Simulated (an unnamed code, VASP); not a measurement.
**GaAs in two plane-wave programs**

Wanted: the spread between two codes on one cell, functional and k mesh. The cell is generated by rule, not measured, and may not be a known phase. The structure shown is the end of the unnamed-code relaxation below.

Method: plane waves, with VASP 6.6.1 beside it; r2SCAN, in the unnamed code.

### Step 1. The structure

It takes space group I-4m2 (No. 119, tetragonal). Conventional cell: a = 3.896 Å, b = 3.896 Å, c = 5.793 Å, α = 90.00°, β = 90.00°, γ = 90.00°. Nearest to Ga lie 4 As at 2.43 Å. As has 4 Ga at 2.43 Å nearest. Farther neighbours are not listed.

### Step 2. The unnamed code: relaxation, r2SCAN

The unnamed code runs on its default PAW (the set named soft_2) files.

This run makes the geometry at which the two programs are then compared.

Input file input.yaml:

```yaml
crystal:
  lattice:
    - [3.896, 0.0, 0.0]
    - [0.0, 3.896, 0.0]
    - [0.0, 0.0, 5.9181567727]
  atoms:
    - { symbol: Ga, position: [0.0, 0.0, 0.0] }
    - { symbol: As, position: [0.5, 0.0, 0.25] }
    - { symbol: Ga, position: [0.5, 0.5, 0.5] }
    - { symbol: As, position: [0.0, 0.5, 0.75] }
kpoints:
  mp_grid: { grid: [6, 6, 4] }
scf:
  occupations: { method: fixed }
  max_iter: 120
hamiltonian:
  xc: r2scan
output: {}
relax:
  f_tol: 0.01
  max_steps: 40
  cell: { fix: [a, b, angles] }
```

Command:

```console
$ dft run input.yaml --threads 4 --pin off --max-ram 10240MiB --backend cpu --events-out ev --progress --plain --runs-dir out
```

Numbers of over 12 decimals in the logs are rounded to 6 here.

The log of the run:

```text
Engine: dft, aarch64-unknown-linux-gnu
Pseudopotentials: kind: paw
Pseudopotential: Ga, paw, valence charge 13, recommended cutoff 500 eV (meta_gga), Ga.paw
Pseudopotential: As, paw, valence charge 15, recommended cutoff 500 eV (meta_gga), As.paw
Functional definition: r2SCAN
  parameter k0 = 0.174
  parameter k1 = 0.065
  parameter a1 = 4.9479
  exchange = r2scan_x(k0 = k0, k1 = k1, a1 = a1)
  correlation = r2scan_c
Crystal: 4 atoms, lattice volume = 89.831 Å³
Basis set: ecut = 500 eV, 2261 PW (Γ), exchange–correlation on 120×120×180 points (64 copies of the dense FFT grid, shifted against one another)
Bands: 34, of which v1, the nominal top of the filled ones, is band 28 counted from 1 (27 counted from 0)
Symmetry: 16 space group operations
Space group: I-4m2 (ITA 119), of the structure as read, at distance tolerance 4.5e-5 Å
k-points: 30 of 144 (time reversal used)
Non-local potential: Ga, projectors of the file, l = 0: 2, l = 1: 2, l = 2: 3, l = 3: 1
Non-local potential: As, projectors of the file, l = 0: 2, l = 1: 2, l = 2: 3, l = 3: 1
PAW form: soft (Blöchl's): semilocal exchange-correlation on the pseudo side does not see the compensation charge
PAW frozen core: Ga, regenerated for the run's functional (the file was generated under x = pbe(κ = 0.804, μ = 0.219515), c = pbe(β = 0.066725))
PAW frozen core: As, regenerated for the run's functional (the file was generated under x = pbe(κ = 0.804, μ = 0.219515), c = pbe(β = 0.066725))
PAW one-centre angular grid: Ga, 590 points (default); XC on 160 Gauss nodes
PAW one-centre angular grid: As, 590 points (default); XC on 160 Gauss nodes
Initial density: superposition of atomic densities (neutral atoms: chi_scale 0, normalization atom), corrected by the library's trained network
Initial wavefunctions: pseudopotential atomic-orbital guess
Functional: x = r2scan, c = r2scan; τ floored in thin density (d = 2e-4 eV/Å³)
SCF iter   1: F=—  HF=-17311.402912 eV  |F-HF|=—  |Δ(HF+E_count)|=         —  Δρ=8.16e-3  dr2=2.23e-2  dr2_τ=9.07e-3  ethr=1.77e-3  ⟨swp⟩=4.6  Hψ=3416  notcnv=0  defer=106
preconditioner: auto → Resta (q_TF=auto, 2.522 Å⁻¹)  ε∞=3.3  [insulator: Δε(μ)=0.792 eV  Ē_g=15.503 eV  n_scr=28 (ndim 8)  ℏωp=23.5 eV  f_vac=0.083  ε∞_Penn≈3.3]
SCF iter   2: F=—  HF=-17311.422255 eV  |F-HF|=—  |Δ(HF+E_count)|=   1.93e-2  Δρ=2.07e-3  dr2=2.44e-3  dr2_τ=7.79e-5  ethr=3.98e-5  ⟨swp⟩=3.0  Hψ=2218  notcnv=0  defer=118
SCF iter   3: F=—  HF=-17311.421995 eV  |F-HF|=—  |Δ(HF+E_count)|=   2.60e-4  Δρ=1.81e-3  dr2=1.30e-3  dr2_τ=6.96e-6  ethr=4.36e-6  ⟨swp⟩=2.0  Hψ=1567  notcnv=0  defer=90
automatic band count: iteration 3 solves 33 bands in place of 34: the levels show a gap, and the empty bands left out lie too high to hold charge; the band table lists the bands solved (type scf.n_extra_bands for more)
SCF iter   4: F=—  HF=-17311.422241 eV  |F-HF|=—  |Δ(HF+E_count)|=   2.46e-4  Δρ=2.85e-4  dr2=6.07e-5  dr2_τ=1.29e-6  ethr=2.32e-6  ⟨swp⟩=3.0  Hψ=1867  notcnv=0  defer=90
SCF iter   5: F=—  HF=-17311.422209 eV  |F-HF|=—  |Δ(HF+E_count)|=   3.20e-5  Δρ=9.95e-5  dr2=6.93e-6  dr2_τ=1.81e-7  ethr=1.08e-7  ⟨swp⟩=2.0  Hψ=1807  notcnv=0  defer=27
SCF iter   6: F=—  HF=-17311.422215 eV  |F-HF|=—  |Δ(HF+E_count)|=   6.00e-6  Δρ=3.55e-5  dr2=1.82e-6  dr2_τ=1.66e-8  ethr=1.24e-8  ⟨swp⟩=2.0  Hψ=1504  notcnv=0  defer=28
SCF iter   7: F=—  HF=-17311.422216 eV  |F-HF|=—  |Δ(HF+E_count)|=   6.74e-7  Δρ=1.06e-5  dr2=1.81e-7  dr2_τ=8.26e-10  ethr=3.24e-9  ⟨swp⟩=2.0  Hψ=1207  notcnv=0  defer=34
SCF iter   8: F=-17311.422216 eV  HF=-17311.422216 eV  |F-HF|=6.18e-11  |Δ(HF+E_count)|=   1.44e-8  Δρ=1.08e-6  dr2=1.47e-9  dr2_τ=1.46e-11  ethr=1.79e-10  ⟨swp⟩=4.0  Hψ=3614  notcnv=0
SCF 1 converged in 8 iterations: F = -17311.422216 eV  dr2 = 1.47e-9
  greatest PAW one-centre occupation: 0.999 electrons in one spin orbital (limit 2), on the As atom at site 3 (counted from 0), in its partial waves of l = 2
relax step   1: F+E_penalty+E_count = -17311.42221586 eV  Δ(F+E_penalty+E_count) = +0.000e0 eV  max|allowed force component| = 2.179e-17 eV/Å  Δτ_max = 0.0000 Å  P = +0.871 GPa  Ω = 89.831 Å³  fix = [a, b, alpha, beta, gamma]  reactions: a +2.773, b +2.773 GPa  (8 SCF iters, dr2 threshold 1.00e-7 eV, accepted)
[...]
relax step   2: F+E_penalty+E_count = -17311.44027124 eV  Δ(F+E_penalty+E_count) = -1.806e-2 eV  max|allowed force component| = 2.320e-17 eV/Å  Δτ_max = 0.0000 Å  P = +2.669 GPa  Ω = 87.889 Å³  energy of the carried Pulay correction = +4.879e-4 eV  fix = [a, b, alpha, beta, gamma]  reactions: a +3.971, b +3.971 GPa  (6 SCF iters, dr2 threshold 4.00e-7 eV, accepted)
[...]
relax step   3: F+E_penalty+E_count = -17311.44026893 eV  Δ(F+E_penalty+E_count) = +2.312e-6 eV  max|allowed force component| = 7.904e-17 eV/Å  Δτ_max = 0.0000 Å  P = +2.628 GPa  Ω = 87.931 Å³  energy of the carried Pulay correction = +4.772e-4 eV  fix = [a, b, alpha, beta, gamma]  reactions: a +3.943, b +3.943 GPa  (4 SCF iters, dr2 threshold 1.06e-8 eV, accepted)
[...]
relax step   4: F+E_penalty+E_count = -17311.43982329 eV  Δ(F+E_penalty+E_count) = +4.456e-4 eV  max|allowed force component| = 7.524e-17 eV/Å  Δτ_max = 0.0000 Å  P = +2.624 GPa  Ω = 87.931 Å³  fix = [a, b, alpha, beta, gamma]  reactions: a +3.940, b +3.940 GPa  stress off target by 9.70e-3 GPa on what of the cell is left free  SCF on the basis re-selected at this cell (its energy is not comparable with the rows above)  (6 SCF iters)
basis re-selected at this cell: Δ(F+E_penalty+E_count) = +4.456e-4 eV, ΔP = -0.004 GPa vs the last step (what re-selecting the basis moved, of the pressure what is left beyond the Pulay correction that the steps carried, after the strain that the cell walked since its last selection, with what the two solves' SCF thresholds leave and, on support functions, any second-order correction that the steps lacked; it is no m [...]
SCF converged after 6 iterations
Free energy (F): -17311.439823 eV
Harris-Foulkes:  -17311.439823 eV  (|F-HF|=1.46e-11)
Internal energy: -17311.439823 eV  (E = F + TS)
E sigma→0 (E₀):  -17311.439823 eV
Fermi energy:    8.427367 eV
--- Per-component energies (eV) ---
  E_band       = -643.924048
  E_kinetic    = 438.839364
  E_local      = -7754.984261  (includes V_loc(G=0)·N_el)
  E_nonlocal   = -485.890185
  E_hartree    = 3921.388375
  E_xc         = -274.143680
  E_vxc        = -289.107903  (∫ρ·V_xc dr)
  E_paw        = -7703.687215  (= ΣΔE_a)
  E_vpaw       = -410.615605  (= ΣTr[D̂ρ^β])
  E_aug_tail   = -0.000087  (compensation charges beyond the density's cutoff)
  E_vtau       = 15.057995  (kinetic-family band-sum trace: ∫τ·v_τ [+ j·A + Jᵃ·Aᵃ] dr)
  E_ewald      = -5448.741179
  E_core_change = -4.220955  (= ΣΔE_core)
  E_smearing   = -0.000000  (= −TS)
  E_closure    = -0.000000  (closes the sum)
  Σ components = -17311.439823   (vs F -17311.439823, Δ=0.00e0)
--- Forces (eV/Å), atoms counted from 1 ---
  atom   1  Ga    -0.00000000    -0.00000000     0.00000000
  atom   2  As     0.00000000     0.00000000    -0.00000000
  atom   3  Ga    -0.00000000    -0.00000000     0.00000000
  atom   4  As     0.00000000     0.00000000     0.00000000
  max |Σ_I F_I| component: 2.63e-16 eV/Å
--- Stress (GPa, compression-positive) ---
        3.940159       0.000000       0.000000
        0.000000       3.940159       0.000000
        0.000000       0.000000      -0.009696
  P = ⅓ Tr σ = 2.6235 GPa (26.235 kbar)
--- Relaxed structure (3 steps of the walk, 3 accepted, 1 SCFs on fresh bases) ---
  F+E_penalty+E_count = -17311.43982329 eV   max|allowed force component| = 7.524e-17 eV/Å   (the final SCF, on the basis selected at the relaxed cell)
  cell:  # Å, volume = 87.9308 Å³
    - [3.896, 0.0, 0]
    - [0.0, 3.896, 0]
    - [0, 0, 5.792993]
  atoms:
    - { symbol: Ga, position: [0, 0, 0] }
    - { symbol: As, position: [0.5, 0, 0.25] }
    - { symbol: Ga, position: [0.5, 0.5, 0.5] }
    - { symbol: As, position: [0, 0.5, 0.75] }
```

Run time: 28 s. Hardware: 4 threads of Arm Neoverse N1, shared host; peak memory 0.59 GiB.

The column dr2 measures how far the density is from self-consistency, as an energy; F and HF (Harris–Foulkes) agree once it is small.

### Step 3. VASP: single point, r2SCAN

The same cell, functional and mesh now go to VASP, with its own data sets.

Lines of VASP's logs that name or quote its potential files are left out.

Input file INCAR:

```
SYSTEM = GaAs
PREC = Accurate
ENCUT = 550
EDIFF = 1E-06
NELM = 120
ISMEAR = 0
SIGMA = 0.01
LREAL = .FALSE.
ALGO = Normal
METAGGA = R2SCAN
LASPH = .TRUE.
NBANDS = 24
LORBIT = 11
LWAVE = .FALSE.
LCHARG = .FALSE.
ISIF = 2
GGA_COMPAT = .FALSE.
EFERMI = MIDGAP
LMIXTAU = .TRUE.
KPAR = 2
```

Input file POSCAR:

```
GaAs
1.0
    3.8960000000      0.0000000000      0.0000000000
    0.0000000000      3.8960000000      0.0000000000
    0.0000000000      0.0000000000      5.7929931731
Ga As
2 2
Direct
    0.0000000000      0.0000000000      0.0000000000
    0.5000000000      0.5000000000      0.5000000000
    0.5000000000      0.0000000000      0.2500000000
    0.0000000000      0.5000000000      0.7500000000
```

Input file KPOINTS:

```
Automatic mesh
0
Gamma
6 6 4
0 0 0
```

PAW data sets: Ga_d and As (PBE family, release 64).

Command:

```console
$ mpirun -np 2 vasp_std
```

The log of the run:

```text
[banner, memory and clock lines left out]
running    2 mpi-ranks, on    1 nodes
 distrk:  each k-point on    1 cores,    2 groups
 distr:  one band on    1 cores,    1 groups

 POSCAR found type information on POSCAR GaAs
 POSCAR found :  2 types and       4 ions
|                                                                             |
|               ----> ADVICE to this user running VASP <----                  |
|                                                                             |
|     You enforced a specific xc type in the INCAR file but a different       |
|     [... a line on the potential file left out ...]
|     I HOPE YOU KNOW WHAT YOU ARE DOING!                                     |
|                                                                             |

 LDA part: xc-table for (None), standard interpolation
 POSCAR, INCAR and KPOINTS ok, starting setup
 FFT: planning ... GRIDC
 FFT: planning ... GRID_SOFT
 FFT: planning ... GRID
 WAVECAR not read
 entering main loop
       N       E                     dE             d eps       ncg     rms          rms(c)
DAV:   1     0.200878139097E+03    0.20088E+03   -0.18854E+04  1520   0.229E+03
DAV:   2    -0.318494845576E+02   -0.23273E+03   -0.22675E+03  1560   0.474E+02
DAV:   3    -0.574822802818E+02   -0.25633E+02   -0.25454E+02  1768   0.123E+02
DAV:   4    -0.581619114590E+02   -0.67963E+00   -0.67915E+00  1616   0.224E+01
DAV:   5    -0.581769691571E+02   -0.15058E-01   -0.15053E-01  1824   0.304E+00    0.463E+00
DAV:   6    -0.554455178512E+02    0.27315E+01   -0.12703E+00  1992   0.185E+01    0.264E+00
DAV:   7    -0.530945360214E+02    0.23510E+01   -0.62178E-01  1480   0.677E+00    0.143E+00
DAV:   8    -0.541263220147E+02   -0.10318E+01   -0.93552E-01  1560   0.561E+00    0.638E-01
DAV:   9    -0.539418832756E+02    0.18444E+00   -0.72328E-02  1496   0.244E+00    0.454E-01
DAV:  10    -0.540317236039E+02   -0.89840E-01   -0.31718E-02  1584   0.153E+00    0.266E-01
DAV:  11    -0.539461446459E+02    0.85579E-01   -0.17317E-01  1440   0.295E+00    0.101E-01
DAV:  12    -0.540257517882E+02   -0.79607E-01   -0.27249E-02  1544   0.116E+00    0.143E-01
DAV:  13    -0.540356159792E+02   -0.98642E-02   -0.65624E-03  1592   0.575E-01    0.136E-01
DAV:  14    -0.540258440553E+02    0.97719E-02   -0.10181E-02  1480   0.908E-01    0.388E-02
DAV:  15    -0.540350304227E+02   -0.91864E-02   -0.41499E-03  1528   0.540E-01    0.560E-02
DAV:  16    -0.540358798096E+02   -0.84939E-03   -0.47088E-04  1664   0.159E-01    0.705E-02
DAV:  17    -0.540359427591E+02   -0.62950E-04   -0.34774E-05  1712   0.586E-02    0.592E-02
DAV:  18    -0.540360807284E+02   -0.13797E-03   -0.90681E-05  1592   0.651E-02    0.391E-02
DAV:  19    -0.540360947930E+02   -0.14065E-04   -0.42616E-06  1624   0.159E-02    0.299E-02
DAV:  20    -0.540361301003E+02   -0.35307E-04   -0.31347E-05  1608   0.463E-02    0.366E-03
DAV:  21    -0.540361370900E+02   -0.69898E-05   -0.73114E-06  1600   0.196E-02    0.606E-03
DAV:  22    -0.540361377697E+02   -0.67965E-06   -0.46804E-07   960   0.584E-03
   1 F= -.54036138E+02 E0= -.54036138E+02  d E =0.000000E+00
```

From OUTCAR (step 3):

```text
ion  position               nearest neighbor table
   1  0.000  0.000  0.000-   3 2.43   4 2.43   4 2.43   3 2.43
   2  0.500  0.500  0.500-   3 2.43   4 2.43   3 2.43   4 2.43
   3  0.500  0.000  0.250-   1 2.43   2 2.43   2 2.43   1 2.43
   4  0.000  0.500  0.750-   1 2.43   2 2.43   1 2.43   2 2.43

  LATTYP: Found a simple tetragonal cell.
 ALAT       =     3.8960000000
 C/A-ratio  =     1.4869078986

 Subroutine GETGRP returns: Found  8 space group operations
 (whereof  8 operations were pure point group operations)

The static configuration has the point symmetry D_2d.

 Found     30 irreducible k-points:

   k-points           NKPTS =     30   k-points in BZ     NKDIM =     30   number of bands    NBANDS=     24

   dimension x,y,z NGX =    30 NGY =   30 NGZ =   48
   dimension x,y,z NGXF=    60 NGYF=   60 NGZF=   96

   ENCUT  =  550.0 eV  40.42 Ry    6.36 a.u.   7.45  7.45 11.08*2*pi/ulx,y,z

   NELECT =      36.0000    total number of electrons

 k-points in reciprocal lattice and weights: Automatic mesh
   0.00000000  0.00000000  0.00000000       0.007
   0.16666667  0.00000000  0.00000000       0.028
   0.33333333  0.00000000  0.00000000       0.028
   0.50000000  0.00000000  0.00000000       0.014
   0.16666667  0.16666667  0.00000000       0.028
   0.33333333  0.16666667  0.00000000       0.056
   0.50000000  0.16666667  0.00000000       0.028
   0.33333333  0.33333333  0.00000000       0.028
   0.50000000  0.33333333  0.00000000       0.028
[...]
0.50000000  0.33333333  0.50000000       0.028
   0.50000000  0.50000000  0.50000000       0.007

 average (electrostatic) potential at core
       1 -71.0333       2 -71.0333       3 -54.6723       4 -54.6723

 E-fermi :   4.5955

 k-point     1 :       0.0000    0.0000    0.0000
  band No.  band energies     occupation
    ...
     14       1.3118      2.00000
     15       1.3118      2.00000
     16       3.7196      2.00000
     17       4.0528      2.00000
     18       4.0528      2.00000
     19       5.1382      0.00000
     20       5.8941      0.00000
     21       6.2240      0.00000
     22       7.9531      0.00000
     23       7.9531      0.00000
    ...

 k-point     2 :       0.1667    0.0000    0.0000
  band No.  band energies     occupation
    ...
     14       0.3544      2.00000
     15       1.5202      2.00000
     16       1.9897      2.00000
     17       3.0350      2.00000
     18       3.9581      2.00000
     19       6.2512      0.00000
     20       6.3698      0.00000
     21       7.8852      0.00000
     22       7.9478      0.00000
     23       8.1866      0.00000
    ...

 k-point     3 :       0.3333    0.0000    0.0000
  band No.  band energies     occupation
    ...
     14      -0.3741      2.00000
     15      -0.2853      2.00000
     16       1.5548      2.00000
     17       2.0968      2.00000
     18       3.5805      2.00000
     19       6.8255      0.00000
     20       7.1247      0.00000
     21       8.5989      0.00000
     22       8.8869      0.00000
     23      10.1936      0.00000
    ...

  Total        2.2340934      2.2340934      0.0772671      0.0000000      0.0000000      0.0000000
  in kB       40.7071777     40.7071777      1.4078760      0.0000000      0.0000000      0.0000000
  external PRESSURE =      27.6074105 kB  Pullay stress =       0.0000000 kB

  energy-cutoff  :      550.00
  volume of cell :       87.93
      direct lattice vectors                 reciprocal lattice vectors
     3.896000000  0.000000000  0.000000000     0.256673511  0.000000000  0.000000000
     0.000000000  3.896000000  0.000000000     0.000000000  0.256673511  0.000000000
     0.000000000  0.000000000  5.792993173     0.000000000  0.000000000  0.172622334

 POSITION                                       TOTAL-FORCE (eV/Angst)
 -----------------------------------------------------------------------------------
      0.00000      0.00000      0.00000        -0.000000      0.000000      0.000000
      1.94800      1.94800      2.89650         0.000000     -0.000000     -0.000000
      1.94800      0.00000      1.44825        -0.000000     -0.000000      0.000000
      0.00000      1.94800      4.34474        -0.000000     -0.000000      0.000000
 -----------------------------------------------------------------------------------
    total drift:                                0.000000      0.000000      0.000000

  FREE ENERGIE OF THE ION-ELECTRON SYSTEM (eV)
  ---------------------------------------------------
  free  energy   TOTEN  =       -54.0361377697 eV

  energy  without entropy=      -54.0361377697  energy(sigma->0) =      -54.03613777

 total charge
# of ion       s       p       d       tot
------------------------------------------
    1        0.848   0.822  10.004  11.674
    2        0.848   0.822  10.004  11.674
    3        1.201   1.661   0.034   2.897
    4        1.201   1.661   0.034   2.897
--------------------------------------------------
tot          4.098   4.966  20.077  29.141

[... 3 further parts left out ...]
```

The run ends at a pressure of 2.76 GPa.

### Step 4. Comparison

Known differences besides the potentials themselves: VASP keeps PBE cores, the unnamed code makes them for the functional; fixed occupations in the unnamed code, narrow Gaussian smearing in VASP; the data sets hold 56 valence electrons in the unnamed code (on its default PAW (the set named soft_2) files) and 36 in VASP; the cutoff is 500 eV in the unnamed code and 550 eV in VASP; the unnamed code's pressure holds a Pulay correction, VASP's none. Total energies have different zeros and are not compared.

The two programs side by side:

| quantity | unnamed code | VASP | difference |
| --- | --- | --- | --- |
| pressure (GPa) | 2.62 | 2.76 | -0.14 |
| gap on the k mesh (eV) | 1.105 | 1.085 | +0.020 |

A gap on the mesh is an upper bound, since the band edges may lie between its points.

### Step 5. Results

```json
{
  "difference in gap on the k mesh (single point, r2SCAN)": "0.020 eV"
}
```

What this shows: The difference in gap on the k mesh is 0.020 eV (single point, r2SCAN), within the 0.08 eV picked in this series as the mark of a large difference. The data sets hold unlike numbers of valence electrons (56 in the unnamed code and 36 in VASP), so part of the differences may come from the potentials. Such differences can come from data sets, numerical settings and the points named under the comparisons, not from the functional's error against experiment.

[Lines on the potential files, build, host, timing and source positions are cut from VASP's logs without a mark.]

[Logs are printed without paths, hosts, clocks, repeated set-up lines and the standing remarks that a program may print on its own settings, such as how far it seeks lower states.]

[Hosts, paths, dates, database ids (printed as entryN), source tags and the programs' standing remarks are cut or masked in the printed files.]

[VASP runs that did not converge can be left out without a line of their own.]
